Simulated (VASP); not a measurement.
Here is a VASP 6.6.1 calculation.

The input INCAR:

```
ALGO = Normal
EDIFF = 1E-6
EDIFFG = -0.03
ENCUT = 400
GGA = PE
IBRION = 2
ISIF = 2
ISMEAR = 0
ISYM = 0
IVDW = 12
LASPH = True
LCHARG = False
LREAL = False
LWAVE = False
NELM = 80
NSW = 120
PREC = Accurate
SIGMA = 0.01
```

File KPOINTS:

```
k-points
0
Gamma
  1 1 1
```

The input POSCAR:

```
H4C4S
1.0
   14.6568420615      0.0000000000      0.0000000000
    0.0000000000     15.1568420615      0.0000000000
    0.0000000000      0.0000000000     15.6568420615
C S H
4 1 4
Selective dynamics
Direct
    0.5057938059      0.5069026910      0.5631214570  F F F
    0.4589863082      0.4513924231      0.5051949465  T T T
    0.4734552645      0.4744271031      0.4226111728  T T T
    0.5545736560      0.5706306010      0.5230039971  T T T
    0.5444449849      0.5642661183      0.4137770550  T T T
    0.5029996865      0.4993930833      0.6313613136  T T T
    0.4166515972      0.3969989246      0.5245032870  T T T
    0.4469296276      0.4443430706      0.3658644755  T T T
    0.5961650691      0.6213355469      0.5505622955  T T T
```

Potentials or basis: VASP PAW PBE potentials, release 64 (C, S, H).

Launch:

```sh
$ cat potpaw_PBE.64/C/POTCAR potpaw_PBE.64/S/POTCAR potpaw_PBE.64/H/POTCAR > POTCAR
$ mpirun -np 4 vasp_gam > vasp.out
```

Question: What does it give for the energy gained by relaxing?

Answer: 4.2 meV/atom.

Question: What does it give for the gap between the frontier levels?

Answer: 4.49 eV.

Question: Estimate the dispersion energy per atom.

Answer: -0.026 eV.

Final structure:
```yaml
crystal:
  lattice:
    - [14.65684, 0.00000, 0.00000]
    - [0.00000, 15.15684, 0.00000]
    - [0.00000, 0.00000, 15.65684]
  atoms:
    - { symbol: C, position: [0.50579, 0.50690, 0.56312] }
    - { symbol: C, position: [0.45868, 0.45103, 0.50495] }
    - { symbol: C, position: [0.47334, 0.47435, 0.42112] }
    - { symbol: C, position: [0.55526, 0.57149, 0.52242] }
    - { symbol: S, position: [0.54425, 0.56401, 0.41361] }
    - { symbol: H, position: [0.50334, 0.49977, 0.63236] }
    - { symbol: H, position: [0.41570, 0.39585, 0.52410] }
    - { symbol: H, position: [0.44636, 0.44377, 0.36368] }
    - { symbol: H, position: [0.59733, 0.62279, 0.55066] }
```

Timing: the PBE+D3(BJ) relaxation behind this (9 atoms in its input) took 7 min on 4 MPI ranks of Intel Xeon Platinum 8559C (Emerald Rapids). The host was shared with other jobs.
